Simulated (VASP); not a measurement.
Input:

```
CELL_PARAMETERS angstrom
      0.00000     3.09762     3.09762
      3.09762     0.00000     3.09762
      3.09762     3.09762     0.00000
ATOMIC_POSITIONS crystal
  Mg 0.25000 0.25000 0.25000
  Mg 0.75000 0.75000 0.75000
  Ge 0.00000 0.00000 0.00000
```

These are PBE GGA with D3 dispersion (zero damping), VASP's PBE PAW potentials (set 64) (plane waves; VASP) values and carry that method's errors. Settings: 520 eV cut-off, 6×6×6 Γ-centred mesh, Gaussian smearing of 0.050 eV, potentials Mg Ge_d.

Question: Give the stress tensor in GPa (positive for a compressed cell).

Answer: 
```
3.94  0.00  0.00
0.00  3.94  0.00
0.00  0.00  3.94
```
The pressure is its mean diagonal, 3.94 GPa.

The compound is Mg2Ge in the antifluorite structure. This cell is one point of a volume scan, at 0.94 of the reference volume.
